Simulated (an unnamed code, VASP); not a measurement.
# Cross-check of GeSe (puckered GeSe bilayer, AA) between VASP and the unnamed code

Wanted: the spread between two codes on one cell, functional and k mesh. Of the first pair: The structure shown is the start of the unnamed-code relaxation below; VASP solves that cell, so the two are compared at the walk's first step.

Calculated with the unnamed code; plane waves, with VASP 6.6.1 beside it; PBE with D3(BJ).

## Step 1: The starting structure

The cell holds 8 atoms: 4 Ge and 4 Se. Its edges and angles: a = 4.260 Å, b = 3.980 Å, c = 47.392 Å, α = 90.0°, β = 90.0°, γ = 90.0°. Vacuum lies along c.

## Step 2: unnamed code: relaxation, PBE with D3(BJ)

The unnamed code runs on its default PAW (the set named soft_2) files.

The two programs are compared at the cell with which this relaxation starts, whose forces are those of its first step.

Contents of input.yaml:

```yaml
crystal:
  lattice:
    - [4.26, 0.0, 0.0]
    - [0.0, 3.98, 0.0]
    - [0.0, 0.0, 47.3920000006]
  atoms:
    - { symbol: Ge, position: [0.06, 0.0, 0.4135719109] }
    - { symbol: Se, position: [0.44, 0.5, 0.4156819716] }
    - { symbol: Se, position: [0.94, 0.0, 0.4662390277] }
    - { symbol: Ge, position: [0.56, 0.5, 0.4683490885] }
    - { symbol: Ge, position: [0.06, 0.0, 0.5316509115] }
    - { symbol: Se, position: [0.44, 0.5, 0.5337609723] }
    - { symbol: Se, position: [0.94, 0.0, 0.5843180284] }
    - { symbol: Ge, position: [0.56, 0.5, 0.5864280891] }
  periodic: [true, true, false]
kpoints:
  mp_grid: { grid: [8, 8, 1] }
hamiltonian:
  xc: pbe
  dispersion: d3bj
scf:
  occupations: { method: fermi_dirac, width: 0.05 }
  convergence: { dr2_threshold: 1.0e-09 }
relax:
  f_tol: 0.004
  max_steps: 90
  cell: {}
output:
  write_potential: true
  write_density: true
  volumetric_format: npy
```

On the command line:

```console
dft run input.yaml --threads 4 --pin off --max-ram 8192MiB --backend cpu --events-out ev --progress --plain --runs-dir out
```

Numbers of over 12 decimals in the logs are rounded to 6 here.

The log of the run:

```text
Warning: relax.cell: scf.convergence.dr2_threshold = 1e-9 eV is looser than the 2.41729187573e-10 eV advised for a relaxation that steers and ends on the stress (1e-10 eV for each atom of the cell: 8, times the square of relax.cell.stress_2d_tol = 0.05 N/m over 18.2 Å (the atoms' height at the walk's start and 5 Å past either face), 2.748e-2 GPa, over a crystal's default 0.05). What an SCF threshold leaves in a stress goes as its square root, and in the free energy as the threshold itself, and one threshold admits the most on a small cell: [figures from the program's tests cut] Set scf.convergence.dr2_threshold to 2.41729187573e-10 eV or tighter. [rest of the remark cut]
Engine: dft, x86_64-unknown-linux-gnu
Pseudopotentials: kind: paw
Pseudopotential: Ge, paw, valence charge 14, recommended cutoff 420 eV (normal), Ge.paw
Pseudopotential: Se, paw, valence charge 16, recommended cutoff 420 eV (normal), Se.paw
Functional definition: PBE
  parameter kappa = 0.804
  parameter beta = 0.066725
  exchange = pbe_x(kappa = kappa, mu = beta*pi^2/3)
  correlation = pbe_c(beta = beta)
Crystal: 8 atoms, lattice volume = 803.522 Å³
Basis set: ecut = 420 eV, 15757 PW (Γ), exchange–correlation on 60×54×640 points (8 copies of the dense FFT grid, shifted against one another)
Bands: 72, of which v1, the nominal top of the filled ones, is band 60 counted from 1 (59 counted from 0)
Symmetry: 4 space group operations
Space group: Pmn21 (ITA 31), of the structure as read, at distance tolerance 9.3e-5 Å
k-points: 25 of 64 (time reversal used)
Non-local potential: Ge, projectors of the file, l = 0: 2, l = 1: 2, l = 2: 3, l = 3: 1
Non-local potential: Se, projectors of the file, l = 0: 2, l = 1: 2, l = 2: 3, l = 3: 1
PAW form: soft (Blöchl's): semilocal exchange-correlation on the pseudo side does not see the compensation charge
PAW one-centre angular grid: Ge, 590 points (default); XC on 64 Gauss nodes
PAW one-centre angular grid: Se, 590 points (default); XC on 64 Gauss nodes
Initial density: superposition of atomic densities (neutral atoms: chi_scale 0, normalization atom), corrected by the library's trained network
Initial wavefunctions: pseudopotential atomic-orbital guess
Functional: x = pbe(κ = 0.804, μ = 0.219515), c = pbe(β = 0.066725)
SCF iter   1: F=—  HF=-39060.015606 eV  |F-HF|=—  |Δ(HF+E_count)|=         —  Δρ=1.09e-3  dr2=2.89e-2  ethr=1.77e-3  ⟨swp⟩=10.4  Hψ=8144  notcnv=0  defer=22
preconditioner: auto → Resta (q_TF=auto, 1.987 Å⁻¹)  ε∞=1.8  [insulator: Δε(μ)=0.997 eV  Ē_g=9.157 eV  σ=0.050 eV  W_gap=1.00  n_scr=108 (ndim 8)  ℏωp=8.3 eV  f_vac=0.746  D(μ)=0.00/eV (n_scr^D=0)  ε∞_Penn≈1.8  vacuum switching on, ρ_ref=6.1e-3 e/Å³]
SCF iter   2: F=—  HF=-39060.009786 eV  |F-HF|=—  |Δ(HF+E_count)|=   5.82e-3  Δρ=7.52e-4  dr2=4.04e-2  ethr=2.41e-5  ⟨swp⟩=3.9  Hψ=4356  notcnv=0  defer=95
SCF iter   3: F=—  HF=-39060.005939 eV  |F-HF|=—  |Δ(HF+E_count)|=   3.85e-3  Δρ=4.09e-4  dr2=4.78e-3  ethr=2.41e-5  ⟨swp⟩=2.3  Hψ=2145  notcnv=0  defer=95
SCF iter   4: F=—  HF=-39060.005937 eV  |F-HF|=—  |Δ(HF+E_count)|=   1.31e-6  Δρ=1.37e-4  dr2=2.94e-4  ethr=3.98e-6  ⟨swp⟩=2.6  Hψ=2002  notcnv=0  defer=95
SCF iter   5: F=—  HF=-39060.006014 eV  |F-HF|=—  |Δ(HF+E_count)|=   7.62e-5  Δρ=3.51e-5  dr2=1.65e-5  ethr=2.45e-7  ⟨swp⟩=3.0  Hψ=2452  notcnv=0  defer=95
SCF iter   6: F=—  HF=-39060.006005 eV  |F-HF|=—  |Δ(HF+E_count)|=   8.12e-6  Δρ=1.04e-5  dr2=1.24e-6  ethr=1.38e-8  ⟨swp⟩=3.8  Hψ=3758  notcnv=0  defer=95
SCF iter   7: F=—  HF=-39060.006073 eV  |F-HF|=—  |Δ(HF+E_count)|=   6.75e-5  Δρ=4.12e-6  dr2=1.61e-7  ethr=1.04e-9  ⟨swp⟩=3.0  Hψ=3645  notcnv=0  defer=95
SCF iter   8: F=—  HF=-39060.006073 eV  |F-HF|=—  |Δ(HF+E_count)|=   3.15e-7  Δρ=1.01e-6  dr2=7.47e-9  ethr=1.34e-10  ⟨swp⟩=3.0  Hψ=3322  notcnv=0  defer=95
SCF iter   9: F=—  HF=-39060.006073 eV  |F-HF|=—  |Δ(HF+E_count)|=   2.59e-8  Δρ=4.24e-7  dr2=1.62e-9  ethr=1.00e-12  ⟨swp⟩=11.3  Hψ=12045  notcnv=0
SCF iter  10: F=-39060.006073 eV  HF=-39060.006073 eV  |F-HF|=4.53e-9  |Δ(HF+E_count)|=   5.51e-9  Δρ=1.23e-7  dr2=1.23e-10  ethr=1.00e-12  ⟨swp⟩=9.0  Hψ=9768  notcnv=0
[...]
WARN: dispersion: an atom stands within reach of a switch of its C6 between two reference coordination numbers of its element: through that C6 alone, e_disp changes by 0.025 eV or more while the distances to its neighbours run over a stretch of 0.05 Å that contains this geometry (sites counted from 0 in the run's list of atoms or, in a supercell that it derives, in that cell's: here a list of 8) — site 3 (Ge): coordination number 3.313 (about 3.05 to 3.58 with every neighbour 0.05 Å farther or nearer), switch near 3.408 between the references 2.919 (weight 0.68) and 3.897 (weight 0.32), e_disp changing by some 0.03 eV; [rest of the remark cut]
SCF 8 converged in 6 iterations: F = -39060.231640 eV  dr2 = 3.80e-11
relax step   8: F+E_penalty+E_count = -39060.23164026 eV  Δ(F+E_penalty+E_count) = +1.980e-4 eV  max|allowed force component| = 2.329e-3 eV/Å  Δτ_max = 0.0000 Å  P = -0.008 N/m  Ω = 795.980 Å³  fix = [c, alpha, beta]  reactions: c +0.000 N/m  stress off target by 1.30e-2 N/m on what of the cell is left free  SCF on the basis re-selected at this cell (its energy is not comparable with the rows above)  (6 SCF iters)
basis re-selected at this cell: Δ(F+E_penalty+E_count) = +1.980e-4 eV, ΔP = -0.000 N/m vs the last step (what re-selecting the basis moved, of the pressure what is left beyond the Pulay correction that the steps carried, after the strain that the cell walked since its last selection, with what the two solves' SCF thresholds leave and, on support functions, any second-order correction that the steps lacked; it is no m [...]
dispersion: the relaxed geometry stands within reach of a switch of an atom's C6, across which e_disp changes (each atom's share, over what another start of this relaxation can change, by strains that relax.cell.fix and crystal.periodic leave, which move a neighbour at the mean distance by 0.05 Å at the most, and each atom moved with its periodic images by 0.025 Å at the most, and none along a coordinate that relax.c [...]
SCF converged after 6 iterations
Free energy (F): -39060.231640 eV
Harris-Foulkes:  -39060.231640 eV  (|F-HF|=4.22e-10)
Internal energy: -39060.231638 eV  (E = F + TS)
E sigma→0 (E₀):  -39060.231639 eV
Entropy (-TS):   -0.000002 eV (-0.000 meV/atom)
Fermi energy:    -4.057818 eV
--- Per-component energies (eV) ---
  E_band       = -3664.561674
  E_kinetic    = 907.845208
  E_local      = -652666.831957  (includes V_loc(G=0)·N_el)
  E_nonlocal   = -727.223862
  E_hartree    = 324902.560397
  E_xc         = -716.442863
  E_vxc        = -646.391515  (∫ρ·V_xc dr)
  E_paw        = -15703.504503  (= ΣΔE_a)
  E_vpaw       = -337.076614  (= ΣTr[D̂ρ^β])
  E_aug_tail   = -0.001231  (compensation charges beyond the density's cutoff)
  E_ewald      = 304945.650265
  E_disp       = -2.283092  (pairwise vdW)
  E_smearing   = -0.000002  (= −TS)
  E_closure    = 0.000000  (closes the sum)
  Σ components = -39060.231640   (vs F -39060.231640, Δ=0.00e0)
--- Forces (eV/Å), atoms counted from 1 ---
  atom   1  Ge     0.00008424    -0.00000000    -0.00142147
  atom   2  Se    -0.00112985    -0.00000000    -0.00232936
  atom   3  Se     0.00077706     0.00000000     0.00051942
  atom   4  Ge     0.00026843     0.00000000     0.00221342
  atom   5  Ge     0.00026843     0.00000000    -0.00221342
  atom   6  Se     0.00077706     0.00000000    -0.00051942
  atom   7  Se    -0.00112985    -0.00000000     0.00232936
  atom   8  Ge     0.00008424    -0.00000000     0.00142147
  max |Σ_I F_I| component: 2.58e-7 eV/Å
--- 2D stress c σ (N/m, compression-positive) ---
       -0.012976       0.000000       0.000000
        0.000000      -0.002366       0.000000
        0.000000       0.000000       0.000000
  P = ½ c Tr σ = -0.0077 N/m
--- Band table (eV; the first three rows and the last of 25) ---
  k-point 0: bands = [... 56 lower, -6.5555, -6.4182, -5.6804, -5.2437, -3.1098, -2.1949, -1.9098, -1.7563, ... 8 higher]
  k-point 1: bands = [... 56 lower, -6.2591, -6.1219, -5.7229, -5.2075, -3.1732, -2.1309, -1.4593, -1.4385, ... 8 higher]
  k-point 2: bands = [... 56 lower, -6.1912, -5.6592, -5.5319, -5.2077, -3.2374, -2.5296, -2.5234, -2.0262, ... 8 higher]
  k-point 24: bands = [... 56 lower, -7.0386, -7.0386, -5.9580, -5.9580, -1.9159, -1.9159, -1.3095, -1.3095, ... 8 higher]
  the weakly bound empty levels are not read free of the cell's end (no_gap_told)
--- Relaxed structure (7 steps of the walk, 7 accepted, 1 SCFs on fresh bases) ---
  F+E_penalty+E_count = -39060.23164026 eV   max|allowed force component| = 2.329e-3 eV/Å   (the final SCF, on the basis selected at the relaxed cell)
  cell:  # Å, volume = 795.9798 Å³
    - [4.253795, 0.0, 0.0]
    - [0.0, 3.948394, 0.0]
    - [0.0, 0.0, 47.3920000006]
  atoms:
    - { symbol: Ge, position: [0.045767, 0, 0.412854] }
    - { symbol: Se, position: [0.455480, 0.5, 0.410890] }
    - { symbol: Se, position: [0.958428, 0, 0.466612] }
    - { symbol: Ge, position: [0.540324, 0.5, 0.465059] }
    - { symbol: Ge, position: [0.040324, 0, 0.534941] }
    - { symbol: Se, position: [0.458428, 0.5, 0.533388] }
    - { symbol: Se, position: [0.955480, 0, 0.589110] }
    - { symbol: Ge, position: [0.545767, 0.5, 0.587146] }
```

Wall time 7.9 min (4 threads of Intel Xeon at 2.50GHz (Skylake/Cascade Lake), shared host); peak memory 2.2 GiB.

The column dr2 measures how far the density is from self-consistency, as an energy; F and HF (Harris–Foulkes) agree once it is small.

## Step 3: VASP: single point, PBE with D3(BJ), start cell, pair 1

The same cell, functional, mesh and smearing now go to VASP, with its own data sets.

Lines of VASP's logs that name or quote its potential files are left out.

Contents of INCAR:

```
SYSTEM = GeSe
PREC = Accurate
ENCUT = 410
EDIFF = 1E-06
NELM = 120
ISMEAR = -1
SIGMA = 0.05
LREAL = .FALSE.
ALGO = Normal
GGA = PE
IVDW = 12
NBANDS = 49
LORBIT = 11
LWAVE = .FALSE.
LCHARG = .FALSE.
ISIF = 2
LDIPOL = .TRUE.
IDIPOL = 3
DIPOL = 0.5 0.5 0.5
LVHAR = .TRUE.
LASPH = .TRUE.
GGA_COMPAT = .FALSE.
EFERMI = MIDGAP
NELMDL = -8
KPAR = 2
```

Contents of POSCAR:

```
GeSe
1.0
    4.2600000000      0.0000000000      0.0000000000
    0.0000000000      3.9800000000      0.0000000000
    0.0000000000      0.0000000000     47.3920000000
Ge Se
4 4
Direct
    0.0600000000      0.0000000000      0.4135719109
    0.5600000000      0.5000000000      0.4683490885
    0.0600000000      0.0000000000      0.5316509115
    0.5600000000      0.5000000000      0.5864280891
    0.4400000000      0.5000000000      0.4156819716
    0.9400000000      0.0000000000      0.4662390277
    0.4400000000      0.5000000000      0.5337609723
    0.9400000000      0.0000000000      0.5843180284
```

Contents of KPOINTS:

```
Automatic mesh
0
Gamma
8 8 1
0 0 0
```

Potentials, in the order of the species: Ge_d and Se (PBE family, release 64).

On the command line:

```console
mpirun -np 2 vasp_std
```

The log of the run:

```text
[banner, memory and clock lines left out]
running    2 mpi-ranks, on    1 nodes
 distrk:  each k-point on    1 cores,    2 groups
 distr:  one band on    1 cores,    1 groups

 POSCAR found type information on POSCAR GeSe
 POSCAR found :  2 types and       8 ions
 LDA part: xc-table for (Slater+PW92), standard interpolation
 POSCAR, INCAR and KPOINTS ok, starting setup
 FFT: planning ... GRIDC
 FFT: planning ... GRID_SOFT
 FFT: planning ... GRID
 WAVECAR not read
 entering main loop
       N       E                     dE             d eps       ncg     rms          rms(c)
DAV:   1     0.636468003678E+03    0.63647E+03   -0.32376E+04  2898   0.150E+03
DAV:   2     0.737160291124E+02   -0.56275E+03   -0.54525E+03  3219   0.329E+02
DAV:   3    -0.271271231697E+02   -0.10084E+03   -0.98460E+02  3472   0.155E+02
DAV:   4    -0.336385586924E+02   -0.65114E+01   -0.63522E+01  2852   0.432E+01
DAV:   5    -0.339224697308E+02   -0.28391E+00   -0.28297E+00  3690   0.895E+00
DAV:   6    -0.339285758675E+02   -0.61061E-02   -0.61019E-02  3396   0.114E+00
DAV:   7    -0.339288448730E+02   -0.26901E-03   -0.26895E-03  3723   0.205E-01
DAV:   8    -0.339288539177E+02   -0.90447E-05   -0.90442E-05  3428   0.353E-02    0.703E+00
DAV:   9    -0.335384737828E+02    0.39038E+00   -0.70077E-01  3280   0.403E+00    0.444E+00
DAV:  10    -0.335181534276E+02    0.20320E-01   -0.35179E-01  3545   0.276E+00    0.780E-01
DAV:  11    -0.335085784026E+02    0.95750E-02   -0.42323E-02  3091   0.137E+00    0.250E-01
DAV:  12    -0.335078524140E+02    0.72599E-03   -0.69753E-03  2891   0.527E-01    0.896E-02
DAV:  13    -0.335076096967E+02    0.24272E-03   -0.58087E-04  3260   0.194E-01    0.495E-02
DAV:  14    -0.335072931797E+02    0.31652E-03   -0.38102E-04  2858   0.122E-01    0.192E-02
[...]
DAV:  20    -0.335079213786E+02   -0.80027E-04   -0.26085E-06  2076   0.701E-03    0.127E-03
DAV:  21    -0.335079589595E+02   -0.37581E-04   -0.85137E-07  1953   0.336E-03    0.913E-04
DAV:  22    -0.335079762666E+02   -0.17307E-04   -0.62689E-07  1862   0.245E-03    0.385E-04
DAV:  23    -0.335079903718E+02   -0.14105E-04   -0.45516E-07  1765   0.175E-03    0.273E-04
DAV:  24    -0.335079943040E+02   -0.39323E-05   -0.81669E-08  1754   0.982E-04    0.148E-04
DAV:  25    -0.335079992777E+02   -0.49737E-05   -0.23312E-07  1747   0.107E-03    0.138E-04
DAV:  26    -0.335080003757E+02   -0.10980E-05   -0.33939E-08  1721   0.771E-04    0.637E-05
DAV:  27    -0.335080009579E+02   -0.58227E-06   -0.17071E-08  1584   0.482E-04
   1 F= -.35812403E+02 E0= -.35812400E+02  d E =-.585214E-05
```

(Continued in part 2 of 2.)

[Lines on the potential files, build, host, timing and source positions are cut from VASP's logs without a mark.]

[Logs are printed without paths, hosts, clocks, repeated set-up lines and the standing remarks that a program may print on its own settings, such as how far it seeks lower states.]

[Hosts, paths, dates, database ids (printed as entryN), source tags and the programs' standing remarks are cut or masked in the printed files.]

[VASP runs that did not converge can be left out without a line of their own.]
